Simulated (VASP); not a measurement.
All values below come from r2SCAN meta-GGA, VASP's PBE PAW potentials (set 64) (plane waves; VASP).

A VASP calculation is set up with these files.

### INCAR
```
# general
SYSTEM  = TaC
PREC    = Accurate
ENCUT   = 520
LREAL   = .FALSE.
LASPH   = .TRUE.

# electronic loop
EDIFF   = 1E-7
NELM    = 100
ALGO    = Normal
LMAXMIX = 6
LMIXTAU = .TRUE.

# smearing
ISMEAR  = 1
SIGMA   = 0.1

# functional
METAGGA = R2SCAN

# ions
ISIF    = 2

# output
LWAVE   = .FALSE.
LCHARG  = .FALSE.
```

**KPOINTS**
```
Automatic
0
gamma
  14 14 14
```

POSCAR:
```
TaC
1
    0.0000000000     2.2775862381     2.2775862381
    2.2775862381     0.0000000000     2.2775862381
    2.2775862381     2.2775862381     0.0000000000
Ta C
1 1
Direct
  0.0000000000   0.0000000000   0.0000000000
  0.5000000000   0.5000000000   0.5000000000
```

POTCAR, in this order: Ta_pv C (PBE.64 set). Program: vasp_std.

Output of the run:

**OUTCAR**
```
 ion  position               nearest neighbor table
   1  0.000  0.000  0.000-   2 2.28   2 2.28   2 2.28   2 2.28   2 2.28   2 2.28
   2  0.500  0.500  0.500-   1 2.28   1 2.28   1 2.28   1 2.28   1 2.28   1 2.28
  LATTYP: Found a face centered cubic cell.
 ALAT       =     4.5551724762
 Subroutine PRICEL returns:
 Original cell was already a primitive cell.
 Subroutine GETGRP returns: Found 48 space group operations
The static configuration has the point symmetry O_h .
The dynamic configuration has the point symmetry O_h .
 Subroutine INISYM returns: Found 48 space group operations
 Subroutine IBZKPT returns following result:
 Found    104 irreducible k-points:

 Following reciprocal coordinates:
            Coordinates               Weight
  0.000000  0.000000  0.000000      1.000000
  0.071429  0.000000  0.000000      8.000000
  0.142857  0.000000  0.000000      8.000000
  0.214286  0.000000  0.000000      8.000000
  0.285714  0.000000  0.000000      8.000000
  0.357143  0.000000  0.000000      8.000000
  0.428571  0.000000  0.000000      8.000000
  0.500000  0.000000  0.000000      4.000000
  0.071429  0.071429  0.000000      6.000000
...
```

**OSZICAR**
```
       N       E                     dE             d eps       ncg     rms          rms(c)
DAV:   1     0.416749080743E+02    0.41675E+02   -0.85777E+03  2288   0.137E+03
DAV:   2    -0.629369585808E+02   -0.10461E+03   -0.10075E+03  2612   0.326E+02
DAV:   3    -0.664700910524E+02   -0.35331E+01   -0.34241E+01  2974   0.534E+01
DAV:   4    -0.665308325350E+02   -0.60741E-01   -0.60272E-01  2691   0.627E+00
DAV:   5    -0.665323119223E+02   -0.14794E-02   -0.14345E-02  2999   0.689E-01    0.228E+01
DAV:   6    -0.592057194660E+02    0.73266E+01   -0.13756E+01  2519   0.353E+01    0.793E+00
DAV:   7    -0.596722382774E+02   -0.46652E+00   -0.38258E-01  2479   0.685E+00    0.480E+00
DAV:   8    -0.595330370326E+02    0.13920E+00   -0.28279E-01  2546   0.586E+00    0.103E+00
DAV:   9    -0.597751505992E+02   -0.24211E+00   -0.14035E-01  2475   0.393E+00    0.385E-01
DAV:  10    -0.597692968918E+02    0.58537E-02   -0.49822E-02  2660   0.191E+00    0.366E-01
DAV:  11    -0.597751361428E+02   -0.58393E-02   -0.76200E-03  2667   0.918E-01    0.175E-01
DAV:  12    -0.597771747260E+02   -0.20386E-02   -0.14390E-03  2417   0.446E-01    0.595E-02
DAV:  13    -0.597771965460E+02   -0.21820E-04   -0.36182E-04  2748   0.219E-01    0.357E-02
DAV:  14    -0.597771982720E+02   -0.17260E-05   -0.10553E-04  2414   0.127E-01    0.225E-02
DAV:  15    -0.597772297270E+02   -0.31455E-04   -0.28116E-05  2545   0.459E-02    0.551E-03
DAV:  16    -0.597772197867E+02    0.99403E-05   -0.44384E-06  2579   0.230E-02    0.132E-03
DAV:  17    -0.597772212392E+02   -0.14525E-05   -0.21328E-07  2242   0.496E-03    0.114E-03
DAV:  18    -0.597772188679E+02    0.23712E-05   -0.12266E-07  1243   0.491E-03    0.330E-04
DAV:  19    -0.597772192388E+02   -0.37085E-06   -0.20925E-08  1177   0.225E-03    0.214E-04
DAV:  20    -0.597772187037E+02    0.53506E-06   -0.30449E-09  1177   0.891E-04    0.179E-04
DAV:  21    -0.597772187826E+02   -0.78839E-07   -0.68295E-10  1168   0.357E-04
   1 F= -.59777219E+02 E0= -.59776962E+02  d E =-.771118E-03
```

File OUTCAR:
```
------------------------ aborting loop because EDIFF is reached ----------------------------------------
  FORCE on cell =-STRESS in cart. coord.  units (eV):
  Direction    XX          YY          ZZ          XY          YZ          ZX
  --------------------------------------------------------------------------------------
  Total       -2.5621685     -2.5621685     -2.5621685     -0.0000000      0.0000000     -0.0000000
  in kB     -173.7255846   -173.7255846   -173.7255846     -0.0000000      0.0000000     -0.0000000
  external PRESSURE =    -173.7255846 kB  Pullay stress =       0.0000000 kB
  volume of cell :       23.63
      direct lattice vectors                 reciprocal lattice vectors
     0.000000000  2.277586238  2.277586238    -0.219530656  0.219530656  0.219530656
     2.277586238  0.000000000  2.277586238     0.219530656 -0.219530656  0.219530656
     2.277586238  2.277586238  0.000000000     0.219530656  0.219530656 -0.219530656
 POSITION                                       TOTAL-FORCE (eV/Angst)
 -----------------------------------------------------------------------------------
      0.00000      0.00000      0.00000         0.000000      0.000000      0.000000
      2.27759      2.27759      2.27759        -0.000000     -0.000000     -0.000000
 -----------------------------------------------------------------------------------
    total drift:                                0.000000     -0.000000     -0.000000
  FREE ENERGIE OF THE ION-ELECTRON SYSTEM (eV)
  ---------------------------------------------------
  free  energy   TOTEN  =       -59.7772187826 eV

  energy  without entropy=      -59.7764476643  energy(sigma->0) =      -59.77696174
```
(Selected blocks of OUTCAR.)

The compound is TaC in the rock salt structure. This cell is one point of a volume scan, at 1.06 of the reference volume. The electron count is odd and the run is not spin-polarised, which forces a metal.
